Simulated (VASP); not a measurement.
**Cd (space group Fm-3m): computed properties**

Level of theory: r2SCAN meta-GGA, VASP's PBE PAW potentials (set 64) (plane waves; VASP).

For Cd, the space group comes out as Fm-3m (225) and the cell comes out as a = b = c = 4.409 Å, α = β = γ = 90.00°. The volume per atom is 21.42 Å³/atom, the band gap (over mesh and band path) comes out as none (metal, semimetal or under 0.01 eV) and the density is 8.71 g/cm³.

This hypothetical form of Cd has the cubic space group Fm-3m (No. 225), the fcc (Cu type) structure, Pearson symbol cF4. Conventional cell: a = b = c = 4.4088 Å, α = β = γ = 90.00°. Cd on 4a is surrounded by 12 Cd at 3.118 Å (cuboctahedral). (Neighbours: up to the widest gap in distance over summed covalent radii, below 1.35, at either atom.)
(The calculation used a cell of 1 atom; values per cell refer to that cell.)

The structure comes from a computed database's Cd entry (Fm-3m); real cadmium is hexagonal close-packed, so this fcc form is hypothetical, and its energy against the hexagonal phase isn't given here. It was relaxed first. Symmetry was kept, so distortions that lower it aren't found.
